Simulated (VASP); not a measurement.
These are PBE GGA, VASP's PBE PAW potentials (set 64) (plane waves; VASP) values and carry that method's errors.

VASP ran on this input.

File KPOINTS:
```
Automatic mesh
0
Gamma
14 14 8
0 0 0
```

**POSCAR**
```
Tc
1
    1.3724620931    -2.3771744724    -0.0000000000
    1.3724620931     2.3771744724     0.0000000000
    0.0000000000     0.0000000000     4.3974216093
Tc
2
Direct
  0.3333330000   0.6666670000   0.2500000000
  0.6666670000   0.3333330000   0.7045188027
```

**INCAR**
```
! general
SYSTEM  = Tc
PREC    = Accurate
ENCUT   = 480
LREAL   = .FALSE.
LASPH   = .TRUE.

! electronic loop
EDIFF   = 1E-7
NELM    = 100
ALGO    = Normal
LMAXMIX = 4

! smearing
ISMEAR  = 1
SIGMA   = 0.1

! functional
GGA     = PE

! ions
ISIF    = 2

! output
LWAVE   = .FALSE.
LCHARG  = .FALSE.
```

POTCAR, in this order: Tc_pv (PBE.64 set). Program: vasp_std.

Question: Predict the energy per atom (σ→0), pressure, largest force, band gap (on the k-mesh).

Answer: 
```
Property                                                    Result
------------------------  ----------------------------------------
energy per atom (σ→0)                       -994.8 kJ/mol of atoms
band gap (on the k-mesh)  none (metal, semimetal or under 0.01 eV)
pressure                                                  6.36 GPa
largest force                                           1.246 eV/Å
```

File OSZICAR:
```
...
DAV:   8    -0.206218318013E+02    0.91573E-02   -0.12605E-02  5897   0.126E+00    0.295E-01
DAV:   9    -0.206217263243E+02    0.10548E-03   -0.57513E-04  6779   0.223E-01    0.322E-02
DAV:  10    -0.206217338832E+02   -0.75588E-05   -0.19908E-05  5970   0.489E-02    0.848E-03
DAV:  11    -0.206217319831E+02    0.19001E-05   -0.14225E-06  6238   0.147E-02    0.192E-03
DAV:  12    -0.206217309588E+02    0.10242E-05   -0.10135E-07  3121   0.465E-03    0.473E-04
DAV:  13    -0.206217307434E+02    0.21542E-06   -0.21007E-08  2907   0.148E-03    0.160E-04
DAV:  14    -0.206217307513E+02   -0.78708E-08   -0.33442E-09  2893   0.619E-04
   1 F= -.20621731E+02 E0= -.20621717E+02  d E =-.416140E-04
```

The compound is Tc in the hcp structure. This cell was strained or had an atom moved on purpose.
